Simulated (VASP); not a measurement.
Given:

```yaml
crystal:
  lattice:
    - [1.31881, -2.35489, 0.00000]
    - [1.31881, 2.35489, 0.00000]
    - [0.00000, 0.00000, 4.15702]
  atoms:
    - { symbol: Ru, position: [0.33333, 0.66667, 0.25000] }
    - { symbol: Ru, position: [0.66667, 0.33333, 0.75000] }
```

Calculation: PBE GGA, VASP's PBE PAW potentials (set 64) (plane waves; VASP 6.6.1). Numerical set-up: 480 eV cut-off, 14×14×8 Γ-centred mesh, first-order Methfessel-Paxton smearing of 0.10 eV, potentials Ru_pv.

**Question.** Predict the energy per atom (σ→0), pressure, largest force, band gap (on the k-mesh) with the smallest direct gap where there is one.

**Answer.** 
```yaml
band gap (on the k-mesh): none (metal, semimetal or under 0.01 eV)
energy per atom (σ→0): -9158 meV/atom
pressure: 24.15 GPa
largest_force: 0.163 eV/Å
```

Only differences to runs with the same potentials and settings are physical.

The compound is Ru in the hcp structure. This cell was strained or had an atom moved on purpose.
